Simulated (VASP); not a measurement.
OSZICAR of a VASP run on FeS2 (pyrite):

File OSZICAR:
```
       N       E                     dE             d eps       ncg     rms          rms(c)
DAV:   1     0.583972049376E+03    0.58397E+03   -0.19792E+04  6920   0.478E+02
DAV:   2    -0.961757529964E+01   -0.59359E+03   -0.51324E+03  7192   0.159E+02
DAV:   3    -0.836062178055E+02   -0.73989E+02   -0.67411E+02  7760   0.579E+01
DAV:   4    -0.859699539658E+02   -0.23637E+01   -0.23405E+01  8248   0.108E+01
DAV:   5    -0.859977678020E+02   -0.27814E-01   -0.27803E-01  8128   0.122E+00    0.417E+01
DAV:   6    -0.103592727979E+03   -0.17595E+02   -0.11854E+01  9128   0.473E+01    0.468E+01
DAV:   7    -0.798176830716E+02    0.23775E+02   -0.13138E+01  9352   0.484E+01    0.141E+01
DAV:   8    -0.792433923862E+02    0.57429E+00   -0.57552E-01 10456   0.280E+00    0.494E+00
DAV:   9    -0.791598496174E+02    0.83543E-01   -0.88250E-02 10480   0.189E+00    0.133E+00
DAV:  10    -0.791613110167E+02   -0.14614E-02   -0.25524E-02  8704   0.458E-01    0.402E-01
DAV:  11    -0.791612512775E+02    0.59739E-04   -0.91481E-04  8528   0.150E-01    0.205E-01
DAV:  12    -0.791612018754E+02    0.49402E-04   -0.74947E-05  9808   0.565E-02    0.495E-02
DAV:  13    -0.791612022086E+02   -0.33317E-06   -0.12667E-05  8032   0.943E-03    0.977E-03
DAV:  14    -0.791612028894E+02   -0.68082E-06   -0.54933E-07  8192   0.237E-03    0.341E-03
DAV:  15    -0.791612029077E+02   -0.18372E-07   -0.21351E-08  4968   0.836E-04
   1 F= -.79161203E+02 E0= -.79161203E+02  d E =-.784554E-23
 imaginary and real dielectric function
```

**Question.** Which electronic solver shows in the log?

**Answer.** It is blocked Davidson (ALGO = Normal, or the opening steps of other solvers). The INCAR had ALGO = Normal.

**Question.** How was spin treated?

**Answer.** Without spin polarisation: there is no mag entry.

**Question.** Can the final energy be trusted as converged?

**Answer.** The run converged. It stopped with EDIFF = 1E-7, NELM = 100 (PBEsol GGA, plane waves, VASP's PBE PAW potentials (set 64)). The dielectric response may not be converged in the k-mesh; for small gaps it tends to come out too large.

The compound is FeS2 in the pyrite structure. It was relaxed first, which changed the volume by -5 %. The run is not spin-polarised, so no magnetic state was tried.
